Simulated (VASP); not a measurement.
VASP input:

**INCAR**
```
LCHARG = .TRUE.
GGA = RE
ISMEAR = -5
ENCUT = 520
LEFG = .TRUE.
EDIFF = 1E-7   ! SCF stop (eV)
LREAL = .FALSE.   ! projection in real space or not
LASPH = .TRUE.   ! aspherical one-centre terms
ISIF = 2   ! forces and stress, cell fixed
PREC = Accurate
NEDOS = 601   ! DOS grid
NELM = 100   ! most electronic steps
LORBIT = 11   ! lm-projected
LWAVE = .FALSE.
ALGO = Normal
SYSTEM = AlB2
```

**KPOINTS**
```
Automatic mesh
0
Gamma
13 13 10
0 0 0
```

### POSCAR
```
AlB2
3.0186590
  0.5000000801  -0.8660253871   0.0000000000
  0.5000000801   0.8660253871   0.0000000000
  0.0000000000   0.0000000000   1.0959586920
Al B
1 2
Cart
  0.5000000801  -0.8660253871   0.0000000000
  0.5000000801   0.2886757064   0.5479793460
  0.5000000801  -0.2886757064   0.5479793460
```

POTCAR, in this order: Al B (PBE.64 set). Program: vasp_std.

Problem. Write an equivalent input for the unnamed code.

Solution. One equivalent input (not run):
Unnamed-code input:
```yaml
crystal:
  lattice:
    - [1.5093297, -2.6142353, 0.0000000]
    - [1.5093297, 2.6142353, 0.0000000]
    - [0.0000000, 0.0000000, 3.3083256]
  atoms:
    - { symbol: Al, position: [1.0000000, 0.0000000, 0.0000000] }
    - { symbol: B, position: [0.3333330, 0.6666670, 0.5000000] }
    - { symbol: B, position: [0.6666670, 0.3333330, 0.5000000] }
kpoints:
  mp_grid: { grid: [13, 13, 10] }
hamiltonian:
  xc: revpbe
  pseudopotentials: { kind: paw }
scf:
  occupations: { method: tetrahedron }
  max_iter: 100
output: { forces: true, stress: true, eigenvalues: true }
```
The two are equivalent in intent, not identical: each code has its own PAW files, so the cut-off isn't converted (ENCUT is set for VASP's; basis.ecutwfc is left out, and the unnamed code then takes the one that its files recommend); the unnamed code stops its SCF on the density residual and VASP on the energy change (EDIFF); the field gradients of LEFG aren't asked of the other code.

The compound is AlB2 in the AlB2 type structure. It was relaxed first.
